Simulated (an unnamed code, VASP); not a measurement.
## BiN in VASP and in the unnamed code

The input INCAR:

```
  PREC = Accurate
  ENCUT = 520
  EDIFF = 1E-6
  ISMEAR = 0
  SIGMA = 0.05
  LREAL = F
  LASPH = T
  NELM = 100
  ALGO = Normal
  ISIF = 2
  LWAVE = F
  LCHARG = T
  GGA = PE
  LELF = T
  LVHAR = T
  NBANDS = 17
```

Contents of KPOINTS:

```
regular mesh
0
Gamma
  12 12 10
```

File POSCAR:

```
BiN
1.0
    3.4893699739     -0.0174468498      0.0000000000
   -1.7597944022      3.0306064655      0.0000000000
    0.0000000000      0.0000000000      3.2651770091
Bi N
1 1
Direct
    0.0000000000      0.0000000000      0.0000000000
    0.6666666667      0.3333333333      0.5000000000
```

Input for the unnamed code:

```yaml
crystal:
  lattice:
    - [3.4893699739, -0.0174468498, 0.0]
    - [-1.7597944022, 3.0306064655, 0.0]
    - [0.0, 0.0, 3.2651770091]
  atoms:
    - { symbol: Bi, position: [0.0, 0.0, 0.0] }
    - { symbol: "N", position: [0.6666666667, 0.3333333333, 0.5] }
basis:
  ecutwfc: 420
  ecutrho_ratio: 4
kpoints:
  mp_grid: { grid: [12, 12, 10] }
hamiltonian:
  xc: pbe
scf:
  occupations: { method: gaussian, width: 0.05 }
output:
  forces: true
  stress: true
  eigenvalues: true
```

Change from the starting cell: strain e6 = -0.01, atoms carried along.

Alike in both runs: task single point; functional PBE; k mesh 12 × 12 × 10; occupations gaussian, width 0.05 eV; no spin polarisation.

```csv
,VASP,unnamed code
version,VASP 6.6.1,unnamed code
potentials or method,"VASP PAW PBE potentials, release 64 (Bi_d, N)","scalar-relativistic, plane waves, PAW"
plane-wave cutoff (eV),520,420
valence electrons in the cell,20,20
```

```tsv
	VASP	unnamed code	unnamed code less VASP
gap on the k mesh at the Fermi level (eV)	none	none	-
pressure (GPa)	0.0	0.0	+0.02
largest component of the traceless stress (GPa)	0.22	0.22	-0.004
rms of the force components (eV/Å)	0.014	0.014	+0.0003
```

Atom by atom the forces differ by 0.000 eV/Å (rms over components). A gap of «none» marks a metal or a gap that the smearing closes. The functional is the same, so the differences come from potentials, cutoffs and numerics.

Caveats: spin-orbit coupling is left out, which moves the levels of the heavy elements.

Run times:

|  | VASP | unnamed code |
| --- | --- | --- |
| wall time | not given | 11 s |
| run on | 1 core | 2 threads |
| processor | Intel Xeon 6975P-C (Granite Rapids) | Arm Neoverse V1 |
| launch command | `mpirun -np 1 vasp_std > vasp.out` | `dft run input.yaml --threads 2 --pin off --max-ram 2662MiB --backend cpu --events-out ev --progress --plain --runs-dir out` |

Each time is that of a single run on a shared host, so it is rough. A run may also have computed things that aren't shown. The unnamed code was a development build.
